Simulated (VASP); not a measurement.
# GeBrCl: screened Coulomb integrals of an active space by constrained RPA

GeBrCl, molecule in box, 3 atoms in the cell.

| Functional | Screened Coulomb integral, mean over all pairs of target states (eV) | Bare Coulomb integral, mean over all pairs (eV) | Screened exchange between different states, mean (eV) | Bare exchange between different states, mean (eV) | Time (s) |
|---|---|---|---|---|---|
| LDA | 5.52 | 8.12 | 0.24 | 0.42 | 392 |
| PBE | 5.53 | 8.13 | 0.25 | 0.44 | 342 |
| r2SCAN | 5.78 | 8.21 | 0.29 | 0.49 | 417 |
| PBE0 | 6.14 | 8.20 | 0.35 | 0.55 | 401 |
| HSE06 | 5.88 | 8.20 | 0.34 | 0.55 | 435 |

Limits: the molecule sits in a small periodic box, whose images bear on all the integrals, and no larger one was tried.

## Input of the first row

INCAR.step1:
```
ALGO     = Normal         # electronic algorithm
EDIFF    = 1E-7           # SCF threshold, eV
ENCUT    = 420            # plane-wave cutoff, eV
GGA      = CA             # functional
ISMEAR   = -1             # smearing method
LASPH    = T              # aspherical terms in the spheres
LCHARG   = F              # write CHGCAR
LWAVE    = T              # write WAVECAR
NELM     = 150            # most SCF steps
PREC     = Accurate       # precision mode
SIGMA    = 0.02           # smearing width, eV
```

INCAR.step2, as INCAR.step1 but for:
```
- ALGO = Normal
- NELM = 150
+ ALGO = Exact
+ LOPTICS = T
+ NBANDS = 134
+ NELM = 1
```

INCAR.step3:
```
ALGO     = CRPA           # electronic algorithm
ENCUT    = 420            # plane-wave cutoff, eV
ENCUTGW  = 90             # cutoff of the response function
GGA      = CA             # functional
ISMEAR   = -1             # smearing method
LASPH    = T              # aspherical terms in the spheres
LCHARG   = F              # write CHGCAR
LOCALIZED_BASIS= BLOCH        
LWAVE    = F              # write WAVECAR
NBANDS   = 136            # bands
NCRPA_BANDS= 14 15        
NTARGET_STATES= 14 15        
PREC     = Accurate       # precision mode
PRECFOCK = Fast         
SIGMA    = 0.02           # smearing width, eV
```

KPOINTS:
```
k-points
0
Gamma
  1 1 1
```

POSCAR:
```
GeBrCl
1.0
    6.2700000000      0.0000000000      0.0000000000
    0.0000000000      8.4600000000      0.0000000000
    0.0000000000      0.0000000000      5.8500000000
Cl Ge Br
1 1 1
Direct
    0.6006060500      0.7044858100      0.5727521400
    0.3984210500      0.5203841600      0.4272478600
    0.6015789500      0.2955141900      0.5113846200
```

Commands (each step's output is kept before the next begins):
```
cat potpaw_LDA.64/Cl_GW/POTCAR potpaw_LDA.64/Ge_d_GW/POTCAR potpaw_LDA.64/Br_GW/POTCAR > POTCAR
cp INCAR.step1 INCAR
mpirun -np 4 vasp_std > vasp.out
cp INCAR.step2 INCAR
mpirun -np 4 vasp_std > vasp.out
cp INCAR.step3 INCAR
mpirun -np 4 vasp_std > vasp.out
```

Changes of the last row against the first:
```
(all steps)
- GGA = CA
+ GGA = PE
+ LHFCALC = True
+ HFSCREEN = 0.2
- cat potpaw_LDA.64/Cl_GW/POTCAR potpaw_LDA.64/Ge_d_GW/POTCAR potpaw_LDA.64/Br_GW/POTCAR > POTCAR
+ cat potpaw_PBE.64/Cl_GW/POTCAR potpaw_PBE.64/Ge_d_GW/POTCAR potpaw_PBE.64/Br_GW/POTCAR > POTCAR
```

VASP 6.6.1 took 392 s on 4 cores (Intel Xeon Platinum 8488C (Sapphire Rapids)), a shared host.
